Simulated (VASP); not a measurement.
Zn (hcp) is relaxed at rising pressure, each step from the one before. Symmetry mostly holds the structure type, and other phases were not tried. The mesh follows the cell, and a change of mesh leaves a small step in the series.

Given:

```
CELL_PARAMETERS angstrom
      1.28822    -2.23126     0.00000
      1.28822     2.23126     0.00000
      0.00000     0.00000     4.74479
ATOMIC_POSITIONS crystal
  Zn 0.33333 0.66667 0.25000
  Zn 0.66667 0.33333 0.75000
```

These are LDA (Ceperley-Alder, Perdew-Zunger), VASP's LDA PAW potentials (set 64) (plane waves; VASP) values and carry that method's errors. Settings: 500 eV cut-off, 16×16×8 Γ-centred mesh, first-order Methfessel-Paxton smearing of 0.10 eV, potentials Zn.

```csv
P (GPa),V (Å³/atom),H − H(0) (eV/atom),space group,gap on the mesh (eV),k-mesh
0,13.64,0.000,P6_3/mmc,0.00,16×16×8
5,[?],[?],P6_3/mmc,0.00,16×16×8
10,12.56,0.815,P6_3/mmc,0.00,16×16×8
20,11.75,1.571,P6_3/mmc,0.00,17×17×8
30,[?],[?],P6_3/mmc,0.00,17×17×9
45,10.63,3.309,P6_3/mmc,0.00,17×17×9
```

**Question.** Some entries are withheld; supply them.

**Answer.** 
- 30, V (Å³/atom): 11.23
- 30, H − H(0) (eV/atom): 2.287
- 5, V (Å³/atom): 13.05
- 5, H − H(0) (eV/atom): 0.416

Pressures at which the relaxation failed are left out.

The compound is Zn in the hcp structure.
